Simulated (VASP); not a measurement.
# CuAuS4 (P1) in VASP: single point with PBE

Aim: the single point of CuAuS4 with PBE.

Program: VASP 6.6.1. These are calculated values, not measurements. Logs are shortened: lines on timing, memory, paths and dates and some standing lists are left out, and cuts for length are marked.

## (1) Starting point

The typed cell holds 12 atoms: a = 4.026 Å, b = 6.944 Å, c = 7.551 Å, α = 89.98°, β = 93.31°, γ = 90.01°.

The cell was built by a generator and needn't be a form met in nature.

## (2) Single point, PBE

File INCAR:

```
SYSTEM = CuAuS4
PREC = Accurate
ENCUT = 520
EDIFF = 1E-7
ISMEAR = -1
SIGMA = 0.1
LREAL = .FALSE.
LASPH = .TRUE.
NELM = 100
ALGO = Fast
ISIF = 2
LWAVE = .FALSE.
LCHARG = .FALSE.
GGA = PE
NBANDS = 58
```

File KPOINTS:

```
Automatic mesh
0
G
  5 3 3
  0 0 0
```

File POSCAR:

```
CuAuS4
1.0
    4.0256640000     -0.0004390000      0.0005430000
   -0.0007560000      6.9437890000      0.0010710000
   -0.4375740000      0.0012110000      7.5386720000
Au S Cu
2 8 2
Direct
    0.4964550000      0.0005330000      0.0125460000
    0.4845280000      0.4841410000      0.9918200000
    0.1161210000      0.2687340000      0.6746690000
    0.9008300000      0.7237950000      0.3528820000
    0.4368600000      0.0283690000      0.6888500000
    0.5539450000      0.5249100000      0.3357130000
    0.5790590000      0.9870920000      0.3022330000
    0.4113560000      0.4748970000      0.7310530000
    0.1754450000      0.2424630000      0.0706870000
    0.8362190000      0.7498850000      0.9396130000
    0.9788060000      0.2418260000      0.3533450000
    0.0165050000      0.7500510000      0.6686380000
```

Potentials or basis: VASP PAW PBE potentials, release 64 (Au, S, Cu).

The run is started by

```console
$ cat potpaw_PBE.64/Au/POTCAR potpaw_PBE.64/S/POTCAR potpaw_PBE.64/Cu/POTCAR > POTCAR
$ mpirun -np 1 vasp_std > vasp.out
```

OUTCAR:

```text
SYSTEM = CuAuS4
   PREC = Accurate
   ENCUT = 520
   EDIFF = 1E-7
   ISMEAR = -1
   LREAL = .FALSE.
   LASPH = .TRUE.
   NELM = 100
   ISIF = 2
   GGA = PE

 ion  position               nearest neighbor table
   1  0.496  0.001  0.013-   9 2.18   7 2.20  10 2.30   5 2.45  10 3.20   2 3.36   2 3.59
   2  0.485  0.484  0.992-   8 1.98   9 2.19  10 2.37   6 2.61   3 3.12   1 3.36   1 3.59
   3  0.116  0.269  0.675-   8 1.89   5 2.11  11 2.46   2 3.12
   4  0.901  0.724  0.353-   6 1.96   7 2.26  12 2.41
   5  0.437  0.028  0.689-   3 2.11   1 2.45  12 2.57
   6  0.554  0.525  0.336-   4 1.96  11 2.60   2 2.61
   7  0.579  0.987  0.302-   1 2.20   4 2.26  11 2.41
   8  0.411  0.475  0.731-   3 1.89   2 1.98  12 2.51
   9  0.175  0.242  0.071-   1 2.18   2 2.19  11 2.32
  10  0.836  0.750  0.940-  12 2.21   1 2.30   2 2.37   1 3.20
  11  0.979  0.242  0.353-   9 2.32   7 2.41   3 2.46   6 2.60
  12  0.017  0.750  0.669-  10 2.21   4 2.41   8 2.51   5 2.57

  LATTYP: Found a triclinic cell.
 ALAT       =    10.2602574380
 B/A-ratio  =     0.6767655847
 C/A-ratio  =     0.8137710219
 COS(alpha) =     0.0001849436
 COS(beta)  =     0.6452388734
 COS(gamma) =     0.6770015821

  Lattice vectors:

 A1 = (   0.4383300000,  -6.9450000000,  -7.5397430000)
 A2 = (   0.0007560000,  -6.9437890000,  -0.0010710000)
 A3 = (  -3.5880900000,  -0.0007720000,  -7.5392150000)

Analysis of symmetry for initial positions (statically):
=====================================================================
 Subroutine PRICEL returns:
 Original cell was already a primitive cell.

 Routine SETGRP: Setting up the symmetry group for a
 triclinic supercell.

 Subroutine GETGRP returns: Found  1 space group operations
 (whereof  1 operations were pure point group operations)
 out of a pool of  2 trial point group operations.

The static configuration has the point symmetry C_1 .

Analysis of symmetry for dynamics (positions and initial velocities):
=====================================================================
 Subroutine PRICEL returns:
 Original cell was already a primitive cell.

 Routine SETGRP: Setting up the symmetry group for a
 triclinic supercell.

 Subroutine GETGRP returns: Found  1 space group operations
 (whereof  1 operations were pure point group operations)
 out of a pool of  2 trial point group operations.

The dynamic configuration has the point symmetry C_1 .

 Subroutine INISYM returns: Found  1 space group operations
 (whereof  1 operations are pure point group operations),
 and found     1 'primitive' translations

----------------------------------------------------------------------------------------

                                     Primitive cell

  volume of cell :     210.7329

  direct lattice vectors                    reciprocal lattice vectors
     4.025664000 -0.000439000  0.000543000     0.248404284  0.000024821  0.014418352
    -0.000756000  6.943789000  0.001071000     0.000015708  0.144013598 -0.000022222
    -0.437574000  0.001211000  7.538672000    -0.000017894 -0.000020461  0.132648322

  length of vectors
     4.025664061  6.943789124  7.551360672     0.248822382  0.144013600  0.132648325

  position of ions in fractional coordinates (direct lattice)
     0.496455000  0.000533000  0.012546000
     0.484528000  0.484141000  0.991820000
     0.116121000  0.268734000  0.674669000
     0.900830000  0.723795000  0.352882000
     0.436860000  0.028369000  0.688850000
     0.553945000  0.524910000  0.335713000
     0.579059000  0.987092000  0.302233000
     0.411356000  0.474897000  0.731053000
     0.175445000  0.242463000  0.070687000
     0.836219000  0.749885000  0.939613000
     0.978806000  0.241826000  0.353345000
     0.016505000  0.750051000  0.668638000

  ion indices of the primitive-cell ions
   primitive index   ion index
                 1           1
                 2           2
                 3           3
                 4           4
                 5           5
                 6           6
                 7           7
                 8           8
                 9           9
                10          10
                11          11
                12          12

----------------------------------------------------------------------------------------

 KPOINTS: Automatic mesh

Automatic generation of k-mesh.
 Grid dimensions read from file:
 generate k-points for:    5    3    3

 Generating k-lattice:

  Cartesian coordinates                     Fractional coordinates (reciprocal lattice)
     0.049680857  0.000004964  0.002883670     0.200000000 -0.000000000  0.000000000
     0.000005236  0.048004533 -0.000007407    -0.000000000  0.333333333 -0.000000000
    -0.000005965 -0.000006820  0.044216107     0.000000000  0.000000000  0.333333333

  Length of vectors
     0.049764476  0.048004533  0.044216108

  Shift w.r.t. Gamma in fractional coordinates (k-lattice)
     0.000000000  0.000000000  0.000000000

 Subroutine IBZKPT returns following result:
 ===========================================

 Found     23 irreducible k-points:

 Following reciprocal coordinates:
            Coordinates               Weight
  0.000000  0.000000  0.000000      1.000000
  0.200000 -0.000000  0.000000      2.000000
  0.400000  0.000000  0.000000      2.000000
 -0.000000  0.333333  0.000000      2.000000
  0.200000  0.333333  0.000000      2.000000
  0.400000  0.333333 -0.000000      2.000000
[... 15 lines left out ...]
 -0.400000 -0.333333  0.333333      2.000000
 -0.200000 -0.333333  0.333333      2.000000
   k-points           NKPTS =     23   k-points in BZ     NKDIM =     23   number of bands    NBANDS=     58
   number of dos      NEDOS =    301   number of ions     NIONS =     12
   total plane-waves  NPLWV =  90720
   dimension x,y,z NGX =    30 NGY =   54 NGZ =   56
   dimension x,y,z NGXF=    60 NGYF=  108 NGZF=  112
   ions per type =               2   8   2
   NGX,Y,Z   is equivalent  to a cutoff of  12.39, 12.93, 12.33 a.u.
   NGXF,Y,Z  is equivalent  to a cutoff of  24.78, 25.86, 24.66 a.u.
 SYSTEM =  CuAuS4
   PREC   = accura    normal or accurate (medium, high low for compatibility)
   ISTART =      0    job   : 0-new  1-cont  2-samecut
   ICHARG =      2    charge: 1-file 2-atom 10-const
   ISPIN  =      1    spin polarized calculation?
   LNONCOLLINEAR =      F non collinear calculations
   LSORBIT =      F    spin-orbit coupling
   LASPH  =      T    aspherical Exc in radial PAW
   ENCUT  =  520.0 eV  38.22 Ry    6.18 a.u.   7.49 12.91 14.04*2*pi/ulx,y,z
   NELM   =    100;   NELMIN=  2; NELMDL= -5     # of ELM steps
   EDIFF  = 0.1E-06   stopping-criterion for ELM
   LREAL  =      F    real-space projection
   EDIFFG = 0.1E-05   stopping-criterion for IOM
   NSW    =      0    number of steps for IOM
   IBRION =     -1    ionic relax: 0-MD 1-quasi-New 2-CG
   NFREE  =      0    steps in history (QN), initial steepest desc. (CG)
   ISIF   =      2    stress and relaxation
   ISYM   =      2    0-nonsym 1-usesym 2-fastsym
   POTIM  = 0.5000    time-step for ionic-motion
   TEBEG  =    0.0;   TEEND  =   0.0 temperature during run
   PSTRESS=    0.0 pullay stress
   NELECT =      92.0000    total number of electrons
   NUPDOWN=      -1.0000    fix difference up-down
   EMIN   =  10.00;   EMAX   =-10.00  energy-range for DOS
   EFERMI =   0.00;   METHOD = LEGACY
   ISMEAR =    -1;   SIGMA  =   0.10  broadening in eV -4-tet -1-fermi 0-gaus
   EFERMI_NEDOS =   21; number of points for ismear=-14 and -15
   IALGO  =     68    algorithm
   IMIX   =      4    mixing-type and parameters
     AMIX     =   0.40;   BMIX     =  1.00
     AMIX_MAG =   1.60;   BMIX_MAG =  1.00
  volume/ion in A,a.u.               =      17.56       118.51
  Fermi-wavevector in a.u.,A,eV,Ry     =   1.241919  2.346887 20.985127  1.542363
  Thomas-Fermi vector in A             =   2.376296
   LORBIT       =      0    0 simple, 1 ext, 2 COOP (PROOUT), +10 PAW based schemes
   GGA     = PE    functional components
   LHFCALC =     F    Hartree Fock is set to
   AEXX    =    0.0000 exact exchange contribution
   IVDW    =     0    specifies the selected vdW correction
   LEPSILON=     F    determine dielectric tensor
   LRPA    =     F    only Hartree local field effects (RPA)
 non-spin polarized calculation
 RMM-DIIS sequential band-by-band and
  energy-cutoff  :      520.00
  volume of cell :      210.73
 maximum number of plane-waves:      5697
 NGX is ok and might be reduce to    30
   NGX = 15   NGY = 25   NGZ = 29

 number of electron      92.0000000 magnetization

 Free energy of the ion-electron system (eV)
  ---------------------------------------------------
  ext. energy  EPLUGINS =         0.00000000
  ---------------------------------------------------
  free energy    TOTEN  =       -43.86833764 eV

  energy without entropy =      -43.85843230  energy(sigma->0) =      -43.86338497

 E-fermi :   6.7421     XC(G=0): -10.5727

 val. band max:        6.4330022542   @ k =   0.4000   0.0000   0.3333
 cond. band min:       6.9621585577   @ k =   0.0000   0.0000   0.0000
 fundamental gap:      0.5291563035
 Fermi energy:         6.7420671342

 k-point     1 :       0.0000    0.0000    0.0000
  band No.  band energies     occupation
      1     -11.2143      2.00000
      2     -10.1035      2.00000
      3      -8.2367      2.00000
      4      -7.8867      2.00000
      5      -7.0904      2.00000
      6      -6.9127      2.00000
[... 50 lines left out ...]
     57      11.4417      0.00000
     58      11.8170      0.00000

 k-point     2 :       0.2000   -0.0000    0.0000
  band No.  band energies     occupation
      1     -11.1271      2.00000
      2     -10.0005      2.00000
      3      -8.1381      2.00000
      4      -7.8105      2.00000
      5      -7.0561      2.00000
      6      -6.8946      2.00000
[... 50 lines left out ...]
     57      11.5304      0.00000
     58      11.9648      0.00000

 k-point     3 :       0.4000    0.0000    0.0000
  band No.  band energies     occupation
      1     -10.9750      2.00000
      2      -9.8147      2.00000
      3      -7.9651      2.00000
      4      -7.6843      2.00000
      5      -7.0077      2.00000
      6      -6.8580      2.00000
[... 1155 lines left out ...]
      3      -7.8796      2.00000
      4      -7.7542      2.00000
      5      -7.1647      2.00000
      6      -6.8761      2.00000
[... 50 lines left out ...]
     57      11.9957      0.00000
     58      12.5098      0.00000

 k-point    23 :      -0.2000   -0.3333    0.3333
  band No.  band energies     occupation
      1     -11.0908      2.00000
      2     -10.0022      2.00000
      3      -8.0770      2.00000
      4      -7.9718      2.00000
      5      -7.1658      2.00000
      6      -6.8419      2.00000
[... 50 lines left out ...]
     57      12.0132      0.00000
     58      12.3388      0.00000

------------------------ aborting loop because EDIFF is reached ----------------------------------------

  FORCE on cell =-STRESS in cart. coord.  units (eV):
  Direction    XX          YY          ZZ          XY          YZ          ZX
  --------------------------------------------------------------------------------------
  -------------------------------------------------------------------------------------
  Total       14.4071212     19.5672828     26.0002757      4.4537639      1.5213613      1.7746454
  in kB      109.5356573    148.7677631    197.6770555     33.8614462     11.5667322     13.4924215
  external PRESSURE =     151.9934920 kB  Pullay stress =       0.0000000 kB

 VOLUME and BASIS-vectors are now :
 -----------------------------------------------------------------------------
  energy-cutoff  :      520.00
  volume of cell :      210.73
      direct lattice vectors                 reciprocal lattice vectors
     4.025664000 -0.000439000  0.000543000     0.248404284  0.000024821  0.014418352
    -0.000756000  6.943789000  0.001071000     0.000015708  0.144013598 -0.000022222
    -0.437574000  0.001211000  7.538672000    -0.000017894 -0.000020461  0.132648322

 POSITION                                       TOTAL-FORCE (eV/Angst)
 -----------------------------------------------------------------------------------
      1.99307      0.00350      0.09485         1.132213     -1.517019     -2.910779
      1.51619      3.36276      7.47779         2.103244      2.400544      8.986537
      0.17204      1.86680      5.08646        -2.218972     -2.761728     -2.065408
      3.47148      5.02591      2.66153         0.419829      1.940418      1.035844
      1.45721      0.19763      5.19328        -0.513210     -0.778452      0.632694
      2.08270      3.64503      2.53169        -0.158207     -1.831110     -1.153627
      2.19810      6.85427      2.27981         0.830155     -0.106808      2.628812
      1.33573      3.29829      5.51190         0.997749      2.581558     -8.247974
      0.67517      1.68362      0.53324        -3.368013      0.248628      1.623699
      2.95462      5.20781      7.08469         0.636223     -0.435859      0.004084
      3.78555      1.67919      2.66454        -0.203102     -0.000204      0.127559
     -0.22670      5.20900      5.04145         0.342091      0.260033     -0.661440
 -----------------------------------------------------------------------------------
    total drift:                               -0.000481      0.000552      0.000142

  FREE ENERGIE OF THE ION-ELECTRON SYSTEM (eV)
  ---------------------------------------------------
  free  energy   TOTEN  =       -43.8683376412 eV

  energy  without entropy=      -43.8584323044  energy(sigma->0) =      -43.86338497
```

It took 3.5 min on 1 thread of Intel Xeon 6975P-C (Granite Rapids), shared host; peak memory 0.43 GiB.

Results:

```yaml
Free_energy: -43.8683 eV
Pressure: 15.2 GPa
Largest_force: 9.536 eV/Å
Band_gap_on_the_k_mesh: 0.53 eV, indirect (least direct gap 1.03 eV)
```

Forces in eV/Å, atoms in the order of the input:
```
Au   1.132 -1.517 -2.911
Au   2.103  2.401  8.987
S   -2.219 -2.762 -2.065
S    0.420  1.940  1.036
S   -0.513 -0.778  0.633
S   -0.158 -1.831 -1.154
S    0.830 -0.107  2.629
S    0.998  2.582 -8.248
S   -3.368  0.249  1.624
S    0.636 -0.436  0.004
Cu  -0.203  0.000  0.128
Cu   0.342  0.260 -0.661
```

Caveat: so large a pressure means that the cell lies far from this level's equilibrium, or that cutoff or potentials fall short; spin-orbit coupling is left out, which moves the levels of the heavy elements; an odd mesh through Γ misses points on the zone boundary, where band edges often lie; forces of over 1 eV/Å show positions far from the minimum, so gaps and moduli don't describe the material at rest.
